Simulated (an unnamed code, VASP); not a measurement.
**Cross-check of CoRu35 between VASP and the unnamed code**

One calculation is typed for both programs; each brings its own data sets and cutoff. How far apart do they land? The structure shown is the end of the VASP relaxation below.

Method: plane waves, with VASP 6.6.1 beside it; single point at PBEsol, in the unnamed code.

## 1. The structure

The cell holds 36 atoms: 1 Co and 35 Ru. Its edges and angles: a = 8.058 Å, b = 8.058 Å, c = 8.466 Å, α = 90.0°, β = 90.0°, γ = 120.0°. It derives from Ru. Nearest the centre at fractional (0.000, 0.000, 0.000): Co1 at 0.00 Å, Ru36 at 2.61 Å, Ru20 at 2.61 Å, Ru19 at 2.61 Å, Ru35 at 2.61 Å, Ru23 at 2.61 Å, Ru24 at 2.61 Å, Ru17 at 2.68 Å.

## 2. VASP: relaxation, PBEsol

This run makes the geometry at which the two programs are then compared.

Lines of VASP's logs that name or quote its potential files are left out.

File INCAR:

```
SYSTEM = CoRu35
PREC = Normal
ENCUT = 300
EDIFF = 1E-05
NELM = 120
ISMEAR = 1
SIGMA = 0.2
LREAL = Auto
ALGO = Fast
GGA = PS
NBANDS = 176
ISPIN = 2
MAGMOM = 0.6 0 0 0 0 0 0 0 0 0 0 0 0 0 0 0 0 0 0 0.6 0 0 0 0 0 0 0 0 0 0 0 0 0 0 0.6 0.6
LASPH = .TRUE.
LMAXMIX = 4
LORBIT = 11
LWAVE = .FALSE.
LCHARG = .TRUE.
KPAR = 4
NCORE = 2
IBRION = 2
NSW = 50
ISIF = 2
EDIFFG = -0.03
POTIM = 0.4
MAXMIX = 40
ISYM = 2
```

File POSCAR:

```
CoRu35
1.0
    8.0578742847      0.0000000000      0.0000000000
   -4.0289371425      6.9783238311      0.0000000000
    0.0000000000      0.0000000000      8.4663850394
Co Ru
1 35
Direct
    0.0000000000      0.0000000000      0.0000000000
    0.0000000000      0.0000000000      0.5000000000
    0.0000000000      0.3333333300      0.0000000000
    0.0000000000      0.3333333300      0.5000000000
    0.0000000000      0.6666666700      0.0000000000
    0.0000000000      0.6666666700      0.5000000000
    0.3333333300      0.0000000000      0.0000000000
    0.3333333300      0.0000000000      0.5000000000
    0.3333333300      0.3333333300      0.0000000000
    0.3333333300      0.3333333300      0.5000000000
    0.3333333300      0.6666666700      0.0000000000
    0.3333333300      0.6666666700      0.5000000000
    0.6666666700      0.0000000000      0.0000000000
    0.6666666700      0.0000000000      0.5000000000
    0.6666666700      0.3333333300      0.0000000000
    0.6666666700      0.3333333300      0.5000000000
    0.6666666700      0.6666666700      0.0000000000
    0.6666666700      0.6666666700      0.5000000000
    0.1111111100      0.2222222200      0.2500000000
    0.1111111100      0.2222222200      0.7500000000
    0.1111111100      0.5555555600      0.2500000000
    0.1111111100      0.5555555600      0.7500000000
    0.1111111100      0.8888888900      0.2500000000
    0.1111111100      0.8888888900      0.7500000000
    0.4444444400      0.2222222200      0.2500000000
    0.4444444400      0.2222222200      0.7500000000
    0.4444444400      0.5555555600      0.2500000000
    0.4444444400      0.5555555600      0.7500000000
    0.4444444400      0.8888888900      0.2500000000
    0.4444444400      0.8888888900      0.7500000000
    0.7777777800      0.2222222200      0.2500000000
    0.7777777800      0.2222222200      0.7500000000
    0.7777777800      0.5555555600      0.2500000000
    0.7777777800      0.5555555600      0.7500000000
    0.7777777800      0.8888888900      0.2500000000
    0.7777777800      0.8888888900      0.7500000000
```

File KPOINTS:

```
Automatic mesh
0
Gamma
5 5 4
0 0 0
```

The projector-augmented-wave data sets are Co and Ru (PBE family, release 64).

Command:

```sh
> mpirun -np 8 vasp_std
```

Numbers of over 12 decimals in the logs are rounded to 6 here.

Output:

```text
[banner, memory and clock lines left out]
running    8 mpi-ranks, on    1 nodes
[...]
|                                                                             |
|               ----> ADVICE to this user running VASP <----                  |
|                                                                             |
|     You enforced a specific xc type in the INCAR file but a different       |
|     [... a line on the potential file left out ...]
|     I HOPE YOU KNOW WHAT YOU ARE DOING!                                     |
|                                                                             |

 LDA part: xc-table for (Slater+PW92), standard interpolation
 POSCAR, INCAR and KPOINTS ok, starting setup
[...]
entering main loop
       N       E                     dE             d eps       ncg     rms          rms(c)
DAV:   1     0.133507915589E+04    0.13351E+04   -0.93334E+04 35912   0.102E+03
DAV:   2    -0.250285806868E+03   -0.15854E+04   -0.14863E+04 36696   0.277E+02
DAV:   3    -0.387032460283E+03   -0.13675E+03   -0.12757E+03 52744   0.704E+01
DAV:   4    -0.394644511898E+03   -0.76121E+01   -0.73917E+01 48024   0.167E+01
[...]
RMM:  25    -0.364690089640E+03    0.39397E-04   -0.43155E-05 26279   0.136E-02    0.152E-01
RMM:  26    -0.364690063554E+03    0.26086E-04   -0.44359E-05 26268   0.122E-02    0.889E-02
RMM:  27    -0.364690063098E+03    0.45532E-06   -0.86673E-06 20603   0.704E-03
   1 F= -.36469006E+03 E0= -.36469355E+03  d E =-.364690E+03  mag=    -0.0175
[... from here on, the cycles between the ionic steps are left out ...]
   2 F= -.36470879E+03 E0= -.36471336E+03  d E =-.187247E-01  mag=     0.0073
   3 F= -.36470993E+03 E0= -.36471483E+03  d E =-.198706E-01  mag=     0.0061
   4 F= -.36470993E+03 E0= -.36471481E+03  d E =-.198713E-01  mag=     0.0047
   5 F= -.36471063E+03 E0= -.36471562E+03  d E =-.691084E-03  mag=    -0.0033
   6 F= -.36471064E+03 E0= -.36471562E+03  d E =-.702801E-03  mag=    -0.0004
   7 F= -.36471056E+03 E0= -.36471561E+03  d E =0.742867E-04  mag=     0.0019
   8 F= -.36471070E+03 E0= -.36471571E+03  d E =-.632000E-04  mag=     0.0005
[...]
reached required accuracy - stopping structural energy minimisation
```

Parts of OUTCAR (step 2):

```text
  Total      -10.2611857    -10.2575493     -3.8432061      0.0030017      0.0000248     -0.0000291
  in kB      -34.5333337    -34.5210958    -12.9340529      0.0101022      0.0000834     -0.0000978
  external PRESSURE =     -27.3294941 kB  Pullay stress =       0.0000000 kB

 POSITION                                       TOTAL-FORCE (eV/Angst)
 -----------------------------------------------------------------------------------
      4.02894      6.97832      0.00000         0.000007      0.000010      0.000006
      8.05787      0.00000      4.23319         0.000019      0.000009     -0.000012
     -1.33955      2.32102      0.00000        -0.006236      0.000486     -0.000003
     -1.33813      2.32667      4.23319         0.010216      0.005070      0.000005
     -2.68865      4.65774      0.00000        -0.002677     -0.005639     -0.000009
     -2.68304      4.65614      4.23319         0.009493      0.006321      0.000011
     -1.34910      6.97789      0.00000         0.003539      0.005157     -0.000017
     -1.34492      6.97384      4.23319        -0.000739     -0.011369      0.000016
      1.33954      2.32102      0.00000         0.006225      0.000490      0.000002
      1.33813      2.32667      4.23319        -0.010213      0.005052     -0.000007
     -0.00000      4.65222      0.00000         0.000009     -0.000015     -0.000000
     -0.00000      4.65222      4.23319         0.000006     -0.000021     -0.000001
      1.34910      6.97789      0.00000        -0.003538      0.005168     -0.000017
      1.34492      6.97384      4.23319         0.000711     -0.011359      0.000021
[...]
-----------------------------------------------------------------------------------
    total drift:                                0.000001      0.000011     -0.000007

  FREE ENERGIE OF THE ION-ELECTRON SYSTEM (eV)
  ---------------------------------------------------
  free  energy   TOTEN  =      -364.7107004108 eV

  energy  without entropy=     -364.7257205658  energy(sigma->0) =     -364.71570713

 reached required accuracy - stopping structural energy minimisation

 magnetization (x)
# of ion       s       p       d       tot
------------------------------------------
    1       -0.000  -0.000   0.000   0.000
    2       -0.000  -0.000   0.000   0.000
    3       -0.000  -0.000   0.000  -0.000
    4       -0.000  -0.000  -0.000  -0.000
    5       -0.000  -0.000   0.000  -0.000
    6       -0.000  -0.000  -0.000  -0.000
    7       -0.000  -0.000   0.000  -0.000
    8       -0.000  -0.000  -0.000  -0.000
    9       -0.000  -0.000  -0.000  -0.000
   10       -0.000  -0.000  -0.000  -0.000
   11       -0.000  -0.000   0.000   0.000
   12       -0.000  -0.000  -0.000  -0.000
   13       -0.000  -0.000   0.000   0.000
[...]
--------------------------------------------------
tot         -0.000  -0.000   0.000   0.000

[... 1 further part left out ...]
```

The moments of the start collapse, so the state is non-magnetic; other starts or orders were not tried. The PAW data sets were made with PBE, which is usual practice but a small mismatch for other functionals.

(Part 1 of 2 ends here.)

[Lines on the potential files, build, host, timing and source positions are cut from VASP's logs without a mark.]

[Logs are printed without paths, hosts, clocks, repeated set-up lines and the standing remarks that a program may print on its own settings, such as how far it seeks lower states.]

[Hosts, paths, dates, database ids (printed as entryN), source tags and the programs' standing remarks are cut or masked in the printed files.]
